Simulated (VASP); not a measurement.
Here is the system:

```
CELL_PARAMETERS angstrom
      1.24514    -2.15665     0.00000
      1.24514     2.15665     0.00000
      0.00000     0.00000     4.02320
ATOMIC_POSITIONS crystal
  Co 0.33333 0.66667 0.25000
  Co 0.66667 0.33333 0.75000
```
Starting moments (μB, in the order of the record's atoms Co Co): 1.6 1.6.

Calculation: PBE GGA, VASP's PBE PAW potentials (set 64) (plane waves; VASP). Run with 480 eV cut-off, 24×24×12 Γ-centred mesh, first-order Methfessel-Paxton smearing of 0.10 eV, potentials Co.

Each row applies one change to this cell, which was relaxed at other settings and keeps the small stress of the first row; at a fixed cut-off the stress holds a Pulay part, so it need not integrate to ΔE exactly. Stress is in GPa, positive when the cell is compressed.

| change | ΔE (meV/atom) | σxx | σyy | σzz | largest shear component, with its sign (GPa) | largest force (eV/Å) | moment (μB) |
|---|---|---|---|---|---|---|---|
| none | 0.0 | 0.53 | 0.53 | 0.34 | 0.00 | 0.000 | 3.22 |
| uniaxial strain of +0.5 % along x with the ions relaxed | 0.1 | -1.25 | -0.32 | -0.23 | 0.00 | 0.001 | 3.23 |
| uniaxial strain of -0.5 % along x with the ions relaxed | 0.5 | 2.37 | 1.39 | 0.92 | 0.00 | 0.001 | 3.22 |
| uniaxial strain of +1.0 % along x with the ions relaxed | 0.8 | -2.96 | -1.15 | -0.79 | 0.00 | 0.003 | 3.23 |
| uniaxial strain of -1.0 % along x with the ions relaxed | 1.6 | 4.28 | 2.26 | 1.52 | 0.00 | 0.000 | 3.21 |
| uniaxial strain of +1.5 % along x with the ions relaxed | 2.0 | -4.60 | -1.95 | -1.34 | 0.00 | 0.004 | 3.24 |
| uniaxial strain of -1.5 % along x with the ions relaxed | 3.4 | 6.27 | 3.13 | 2.12 | 0.00 | 0.001 | 3.20 |
| uniaxial strain of +2.0 % along x with the ions relaxed | 3.8 | -6.17 | -2.72 | -1.87 | 0.00 | 0.005 | 3.24 |
| uniaxial strain of -2.0 % along x with the ions relaxed | 5.9 | 8.34 | 4.02 | 2.75 | 0.00 | 0.000 | 3.20 |
| uniaxial strain of +2.5 % along x with the ions relaxed | … | … | … | … | … | … | … |
| uniaxial strain of -2.5 % along x with the ions relaxed | 9.1 | 10.52 | 4.94 | 3.40 | 0.00 | 0.000 | 3.19 |
| uniaxial strain of -3.0 % along x with the ions relaxed | … | … | … | … | … | … | … |

Problem. Complete the blanks.

Solution. 
- uniaxial strain of -3.0 % along x with the ions relaxed, ΔE (meV/atom): 13.0
- uniaxial strain of -3.0 % along x with the ions relaxed, σxx: 12.80
- uniaxial strain of -3.0 % along x with the ions relaxed, σyy: 5.86
- uniaxial strain of -3.0 % along x with the ions relaxed, σzz: 4.06
- uniaxial strain of -3.0 % along x with the ions relaxed, largest shear component, with its sign (GPa): 0.00
- uniaxial strain of -3.0 % along x with the ions relaxed, largest force (eV/Å): 0.000
- uniaxial strain of -3.0 % along x with the ions relaxed, moment (μB): 3.18
- uniaxial strain of +2.5 % along x with the ions relaxed, ΔE (meV/atom): 6.1
- uniaxial strain of +2.5 % along x with the ions relaxed, σxx: -7.62
- uniaxial strain of +2.5 % along x with the ions relaxed, σyy: -3.52
- uniaxial strain of +2.5 % along x with the ions relaxed, σzz: -2.39
- uniaxial strain of +2.5 % along x with the ions relaxed, largest shear component, with its sign (GPa): 0.00
- uniaxial strain of +2.5 % along x with the ions relaxed, largest force (eV/Å): 0.000
- uniaxial strain of +2.5 % along x with the ions relaxed, moment (μB): 3.24

Failed runs are left out, and for metals the shear rows, which the mesh's noise covers.

The compound is Co in the hcp structure. The spin order is the one that the start imposed; others were not tried in this run.
